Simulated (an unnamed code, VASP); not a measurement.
**Two plane-wave programs on AlPF2**

```
Al P F
1.0
     3.97264    0.00000    0.00000
    -1.98632    3.44041    0.00000
     0.00000    0.00000   32.00000
Al P F
1 1 2
Direct
  0.33333 0.66667 0.51252
  0.66667 0.33333 0.48926
  0.33333 0.66667 0.56435
  0.66667 0.33333 0.43824
```

The cell was built by a generator and needn't be a form met in nature.

Alike in both runs: functional PBE; dispersion D3(BJ); k mesh 9 × 9 × 1; occupations gaussian, width 0.02 eV; no spin polarisation.

The unnamed code relaxed the structure, and its values are those at the end. VASP's run is a single point on that final structure, the one shown.

```csv
,VASP,unnamed code
version,VASP 6.6.1,unnamed code
potentials or method,"VASP PAW PBE potentials, release 64 (Al, P, F)","scalar-relativistic, plane waves, PAW"
plane-wave cutoff (eV),520,420
valence electrons in the cell,22,22
```

|  | VASP | unnamed code | unnamed code less VASP |
| --- | --- | --- | --- |
| gap on the k mesh at the Fermi level (eV) | 1.37 | 1.38 | +0.004 |
| least direct gap on the mesh (eV) | 1.37 | 1.38 | +0.004 |
| rms of the force components (eV/Å) | 0.067 | 0.001 | -0.0651 |

A hybrid or GW would open this gap; PBE tends to underestimate it.

Cost of the runs:

- unnamed code: 28 s of wall time on 1 thread of an Intel Xeon Platinum 8488C (Sapphire Rapids), started by `dft run input.yaml --threads 1 --pin off --max-ram 3072MiB --backend cpu --events-out ev --progress --plain --runs-dir out`.

Each run was timed once on a host shared with other jobs, which can slow it. The unnamed code's time covers its whole relaxation, of 3 steps. The unnamed code was a development build. These times show the scale of the cost.
